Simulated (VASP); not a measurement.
Level of theory: r2SCAN meta-GGA, VASP's PBE PAW potentials (set 64) (plane waves; VASP).

VASP ran on this input.

### INCAR
```
ALGO = Normal
EDIFF = 1E-7
ENCUT = 600
ISIF = 2
ISMEAR = 0
LASPH = .True.
LCHARG = .False.
LMAXMIX = 6
LMIXTAU = .True.
LREAL = .False.
LWAVE = .False.
METAGGA = R2SCAN
NELM = 100
PREC = Accurate
SIGMA = 0.05
SYSTEM = EuO
```

### KPOINTS
```
Automatic mesh
0
Gamma
8 8 8
0 0 0
```

File POSCAR:
```
EuO
1.0
  0.0000000000   2.4676889616   2.4923658513
  2.4923658513   0.0000000000   2.4923658513
  2.4923658513   2.4676889616   0.0000000000
Eu O
1 1
Cart
  0.0000000000   0.0000000000   0.0000000000
  2.4923658513   2.4676889616   2.4923658513
```

POTCAR, in this order: Eu_2 O (PBE.64 set). Program: vasp_std.

The 4f electrons are frozen in the core of the lanthanide potential, so 4f levels, which can set the real gap, and their magnetism are missing.

Problem. What does the run give for the energy per atom (σ→0), pressure?

Solution. 
The energy per atom (σ→0) is -20.113 eV/atom. The pressure is -2.54 GPa.

OSZICAR:
```
...
DAV:  14    -0.402259154766E+02   -0.91555E-03   -0.38148E-04  1765   0.210E-01    0.470E-02
DAV:  15    -0.402261105424E+02   -0.19507E-03   -0.12137E-04  1967   0.131E-01    0.748E-03
DAV:  16    -0.402261580308E+02   -0.47488E-04   -0.19500E-05  1487   0.661E-02    0.953E-03
DAV:  17    -0.402261576282E+02    0.40254E-06   -0.96083E-07  1862   0.122E-02    0.726E-03
DAV:  18    -0.402261608171E+02   -0.31888E-05   -0.26985E-06  1602   0.166E-02    0.519E-03
DAV:  19    -0.402261601241E+02    0.69295E-06   -0.42217E-07  1926   0.736E-03    0.689E-04
DAV:  20    -0.402261601506E+02   -0.26474E-07   -0.35370E-08   853   0.293E-03
   1 F= -.40226160E+02 E0= -.40226160E+02  d E =-.177125E-11
```

The compound is EuO in the rock salt structure. This cell was strained or had an atom moved on purpose.
